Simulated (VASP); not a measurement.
These are AM05 GGA, VASP's PBE PAW potentials (set 64) (plane waves; VASP) values and carry that method's errors.

A VASP calculation is set up with these files.

**POSCAR**
```
PbI2
1.0
  2.2631234553  -3.9198449694   0.0000000000
  2.2631234553   3.9198449694   0.0000000000
  0.0000000000   0.0000000000   7.9364550861
Pb I
1 2
direct
  1.0000000000   0.0000000000   0.0000000000
  0.3333330000   0.6666670000   0.2260975129
  0.6666670000   0.3333330000   0.7739024871
```

KPOINTS:
```
Automatic mesh
0
Gamma
6 6 3
0 0 0
```

INCAR:
```
LMAXMIX = 4   # l cut-off of mixed one-centre charges
LWAVE = F
LREAL = F   # projection in real space or not
GGA = AM   # AM05
ISIF = 4
SIGMA = 0.05
NSW = 30
LCHARG = F
ISMEAR = 0   # Gaussian
LASPH = T   # aspherical one-centre terms
NELM = 100
PREC = Accurate
ALGO = Normal
ENCUT = 520   # plane-wave cut-off (eV)
IBRION = 2
EDIFFG = -0.01   # ionic stop
EDIFF = 1E-7   # SCF stop (eV)
SYSTEM = PbI2
```

POTCAR, in this order: Pb_d I (PBE.64 set). Program: vasp_std.

Output of the run:

OUTCAR:
```
 ion  position               nearest neighbor table
   1  0.000  0.000  0.000-   2 3.17   3 3.17   3 3.17   2 3.17   3 3.17   2 3.17
   2  0.333  0.667  0.226-   1 3.17   1 3.17   1 3.17
   3  0.667  0.333  0.774-   1 3.17   1 3.17   1 3.17
  LATTYP: Found a hexagonal cell.
 ALAT       =     4.5262470500
 C/A-ratio  =     1.7534294965
 Subroutine PRICEL returns:
 Original cell was already a primitive cell.
 Subroutine GETGRP returns: Found 12 space group operations
The static configuration has the point symmetry D_3d.
The dynamic configuration has the point symmetry D_3d.
 Subroutine INISYM returns: Found 12 space group operations
 Subroutine IBZKPT returns following result:
 Found     17 irreducible k-points:

 Following reciprocal coordinates:
            Coordinates               Weight
  0.000000  0.000000  0.000000      1.000000
  0.166667  0.000000  0.000000      6.000000
  0.333333  0.000000  0.000000      6.000000
  0.500000  0.000000  0.000000      3.000000
  0.166667  0.166667  0.000000      6.000000
  0.333333  0.166667  0.000000     12.000000
  0.333333  0.333333  0.000000      2.000000
  0.000000  0.000000  0.333333      2.000000
  0.166667  0.000000  0.333333      6.000000
  0.000000  0.166667  0.333333      6.000000
  0.333333  0.000000  0.333333      6.000000
  0.000000  0.333333  0.333333      6.000000
  0.500000  0.000000  0.333333      6.000000
  0.166667  0.166667  0.333333     12.000000
  0.333333  0.166667  0.333333     12.000000
 -0.166667  0.500000  0.333333     12.000000
  0.333333  0.333333  0.333333      4.000000
   k-points           NKPTS =     17   k-points in BZ     NKDIM =     17   number of bands    NBANDS=     18
   number of dos      NEDOS =    301   number of ions     NIONS =      3
   total plane-waves  NPLWV =  77760
   dimension x,y,z NGX =    36 NGY =   36 NGZ =   60
   dimension x,y,z NGXF=    72 NGYF=   72 NGZF=  120
...
```

**OSZICAR**
```
       N       E                     dE             d eps       ncg     rms          rms(c)
DAV:   1     0.237273733294E+03    0.23727E+03   -0.11804E+04   612   0.134E+03
DAV:   2     0.116122460500E+02   -0.22566E+03   -0.21997E+03   752   0.320E+02
DAV:   3    -0.807673688738E+01   -0.19689E+02   -0.19586E+02   782   0.104E+02
DAV:   4    -0.874729177865E+01   -0.67055E+00   -0.66983E+00   838   0.250E+01
DAV:   5    -0.875754867745E+01   -0.10257E-01   -0.10256E-01   768   0.258E+00    0.392E+00
DAV:   6    -0.861102414409E+01    0.14652E+00   -0.35734E-01   792   0.440E+00    0.249E+00
DAV:   7    -0.860768710012E+01    0.33370E-02   -0.17742E-01   748   0.226E+00    0.892E-01
DAV:   8    -0.860813182630E+01   -0.44473E-03   -0.23157E-02   660   0.143E+00    0.296E-01
DAV:   9    -0.860851270412E+01   -0.38088E-03   -0.18245E-03   668   0.378E-01    0.112E-01
DAV:  10    -0.860866766315E+01   -0.15496E-03   -0.30339E-04   638   0.153E-01    0.278E-02
DAV:  11    -0.860868048713E+01   -0.12824E-04   -0.25629E-05   804   0.348E-02    0.119E-02
DAV:  12    -0.860868849562E+01   -0.80085E-05   -0.15958E-05   632   0.253E-02    0.485E-03
DAV:  13    -0.860868883653E+01   -0.34090E-06   -0.54254E-07   782   0.580E-03    0.228E-03
DAV:  14    -0.860868915961E+01   -0.32308E-06   -0.41234E-07   486   0.484E-03    0.123E-03
DAV:  15    -0.860868917059E+01   -0.10986E-07   -0.58746E-08   448   0.174E-03
   1 F= -.86086892E+01 E0= -.86086892E+01  d E =-.860869E+01
       N       E                     dE             d eps       ncg     rms          rms(c)
DAV:   1    -0.861651467485E+01   -0.78255E-02   -0.39843E-01   612   0.267E+00    0.257E-01
DAV:   2    -0.861797165641E+01   -0.14570E-02   -0.16554E-02   652   0.750E-01    0.697E-02
DAV:   3    -0.861793326880E+01    0.38388E-04   -0.39510E-04   778   0.155E-01    0.570E-02
DAV:   4    -0.861791452270E+01    0.18746E-04   -0.62018E-05   666   0.521E-02    0.261E-02
DAV:   5    -0.861791318641E+01    0.13363E-05   -0.13650E-05   694   0.263E-02    0.506E-03
DAV:   6    -0.861791319420E+01   -0.77944E-08   -0.11877E-06   758   0.881E-03    0.416E-03
DAV:   7    -0.861791317764E+01    0.16563E-07   -0.10178E-07   394   0.267E-03
   2 F= -.86179132E+01 E0= -.86179132E+01  d E =-.922401E-02
       N       E                     dE             d eps       ncg     rms          rms(c)
DAV:   1    -0.862166124099E+01   -0.37480E-02   -0.35772E+00   612   0.798E+00    0.781E-01
DAV:   2    -0.863512297020E+01   -0.13462E-01   -0.15339E-01   674   0.226E+00    0.227E-01
DAV:   3    -0.863471367993E+01    0.40929E-03   -0.35268E-03   758   0.453E-01    0.190E-01
DAV:   4    -0.863455614694E+01    0.15753E-03   -0.54682E-04   650   0.151E-01    0.882E-02
DAV:   5    -0.863454143799E+01    0.14709E-04   -0.12642E-04   692   0.829E-02    0.179E-02
DAV:   6    -0.863454325363E+01   -0.18156E-05   -0.15379E-05   760   0.290E-02    0.154E-02
DAV:   7    -0.863454358085E+01   -0.32722E-06   -0.98729E-07   634   0.779E-03    0.852E-03
DAV:   8    -0.863454371101E+01   -0.13015E-06   -0.93061E-07   658   0.621E-03    0.102E-03
DAV:   9    -0.863454372662E+01   -0.15612E-07   -0.15965E-07   464   0.280E-03
   3 F= -.86345437E+01 E0= -.86345437E+01  d E =-.258546E-01
       N       E                     dE             d eps       ncg     rms          rms(c)
DAV:   1    -0.856626515107E+01    0.68279E-01   -0.14209E+01   612   0.158E+01    0.160E+00
DAV:   2    -0.862361261796E+01   -0.57347E-01   -0.65668E-01   666   0.461E+00    0.513E-01
DAV:   3    -0.862165540615E+01    0.19572E-02   -0.15596E-02   718   0.917E-01    0.445E-01
DAV:   4    -0.862104702934E+01    0.60838E-03   -0.21255E-03   662   0.290E-01    0.216E-01
DAV:   5    -0.862092909523E+01    0.11793E-03   -0.60142E-04   778   0.183E-01    0.543E-02
DAV:   6    -0.862094013404E+01   -0.11039E-04   -0.10058E-04   714   0.661E-02    0.334E-02
DAV:   7    -0.862094170154E+01   -0.15675E-05   -0.75896E-06   644   0.217E-02    0.245E-02
DAV:   8    -0.862094277476E+01   -0.10732E-05   -0.37621E-06   634   0.127E-02    0.491E-03
DAV:   9    -0.862094288053E+01   -0.10578E-06   -0.57516E-07   750   0.571E-03    0.294E-03
DAV:  10    -0.862094288630E+01   -0.57653E-08   -0.76143E-08   436   0.206E-03
   4 F= -.86209429E+01 E0= -.86209429E+01  d E =-.122537E-01
       N       E                     dE             d eps       ncg     rms          rms(c)
DAV:   1    -0.861207330910E+01    0.88696E-02   -0.73392E+00   612   0.114E+01    0.114E+00
DAV:   2    -0.863783319401E+01   -0.25760E-01   -0.30078E-01   650   0.313E+00    0.294E-01
DAV:   3    -0.863723963924E+01    0.59355E-03   -0.66931E-03   726   0.633E-01    0.234E-01
DAV:   4    -0.863686836534E+01    0.37127E-03   -0.10724E-03   688   0.219E-01    0.115E-01
DAV:   5    -0.863685228787E+01    0.16077E-04   -0.25962E-04   680   0.107E-01    0.297E-02
DAV:   6    -0.863685644927E+01   -0.41614E-05   -0.18414E-05   756   0.350E-02    0.111E-02
DAV:   7    -0.863685803216E+01   -0.15829E-05   -0.32012E-06   650   0.131E-02    0.579E-03
DAV:   8    -0.863685920678E+01   -0.11746E-05   -0.12304E-06   652   0.784E-03    0.146E-03
DAV:   9    -0.863685930389E+01   -0.97113E-07   -0.17151E-07   496   0.296E-03
   5 F= -.86368593E+01 E0= -.86368593E+01  d E =-.281701E-01
       N       E                     dE             d eps       ncg     rms          rms(c)
DAV:   1    -0.864572573783E+01   -0.88665E-02   -0.46183E-01   616   0.476E+00    0.459E-01
DAV:   2    -0.864129550009E+01    0.44302E-02   -0.17756E-02   674   0.124E+00    0.252E-01
DAV:   3    -0.863880231771E+01    0.24932E-02   -0.37204E-03   706   0.510E-01    0.117E-01
DAV:   4    -0.863852807950E+01    0.27424E-03   -0.77359E-04   896   0.292E-01    0.245E-02
DAV:   5    -0.863854143602E+01   -0.13357E-04   -0.73771E-05   864   0.754E-02    0.152E-02
DAV:   6    -0.863855096772E+01   -0.95317E-05   -0.63945E-06   642   0.203E-02    0.537E-03
DAV:   7    -0.863855542850E+01   -0.44608E-05   -0.38327E-06   664   0.127E-02    0.321E-03
DAV:   8    -0.863855615950E+01   -0.73100E-06   -0.10027E-06   586   0.702E-03    0.586E-04
DAV:   9    -0.863855623403E+01   -0.74526E-07   -0.14589E-07   556   0.328E-03
   6 F= -.86385562E+01 E0= -.86385562E+01  d E =-.169693E-02
       N       E                     dE             d eps       ncg     rms          rms(c)
DAV:   1    -0.870538670057E+01   -0.66831E-01   -0.42015E+00   616   0.144E+01    0.137E+00
DAV:   2    -0.866559194851E+01    0.39795E-01   -0.16139E-01   666   0.368E+00    0.758E-01
DAV:   3    -0.864272530176E+01    0.22867E-01   -0.35868E-02   712   0.128E+00    0.345E-01
DAV:   4    -0.864065776589E+01    0.20675E-02   -0.63216E-03   854   0.670E-01    0.775E-02
DAV:   5    -0.864073358925E+01   -0.75823E-04   -0.50053E-04   858   0.208E-01    0.432E-02
DAV:   6    -0.864081881442E+01   -0.85225E-04   -0.63143E-05   652   0.636E-02    0.159E-02
DAV:   7    -0.864085363755E+01   -0.34823E-04   -0.31566E-05   664   0.335E-02    0.923E-03
DAV:   8    -0.864086048992E+01   -0.68524E-05   -0.89860E-06   702   0.240E-02    0.178E-03
DAV:   9    -0.864086104581E+01   -0.55588E-06   -0.11972E-06   722   0.896E-03    0.638E-04
DAV:  10    -0.864086110348E+01   -0.57672E-07   -0.10024E-07   496   0.255E-03
   7 F= -.86408611E+01 E0= -.86408611E+01  d E =-.400180E-02
```

**OUTCAR**
```
------------------------ aborting loop because EDIFF is reached ----------------------------------------
  FORCE on cell =-STRESS in cart. coord.  units (eV):
  Direction    XX          YY          ZZ          XY          YZ          ZX
  --------------------------------------------------------------------------------------
  Total        0.1630324      0.1630324      0.1563463      0.0000000      0.0000000      0.0000000
  in kB        1.8550294      1.8550296      1.7789536      0.0000000      0.0000000      0.0000000
  external PRESSURE =       1.8296708 kB  Pullay stress =       0.0000000 kB
  volume of cell :      140.81
      direct lattice vectors                 reciprocal lattice vectors
     2.294819050 -3.974743416 -0.000000000     0.217882103 -0.125794283 -0.000000000
     2.294819050  3.974743416  0.000000000     0.217882103  0.125794283  0.000000000
    -0.000000000 -0.000000000  7.718735416    -0.000000000 -0.000000000  0.129554901
  FREE ENERGIE OF THE ION-ELECTRON SYSTEM (eV)
  ---------------------------------------------------
  free  energy   TOTEN  =        -8.6408611035 eV

  energy  without entropy=       -8.6408611035  energy(sigma->0) =       -8.64086110

 reached required accuracy - stopping structural energy minimisation
```
(Selected blocks of OUTCAR.)

### CONTCAR
```
PbI2
   1.00000000000000
     2.2948190500992109   -3.9747434162408339   -0.0000000000000000
     2.2948190500992109    3.9747434162408339    0.0000000000000000
    -0.0000000000000000   -0.0000000000000001    7.7187354164510076
  Pb              I
     1     2
Direct
     0.0000000000000000    0.0000000000000000    0.0000000000000000
     0.3333330000000032    0.6666669999999968    0.2387148809093025
     0.6666669999999968    0.3333330000000032    0.7612851190906974
```

Without a dispersion term in the relaxation, distances and binding between the weakly bound layers, chains or molecules are unreliable, and so is what depends on them.

The compound is PbI2 in the 1T layered structure. This cell is one point of a volume scan, at 0.94 of the reference volume. Symmetry was kept, so distortions that lower it aren't found.
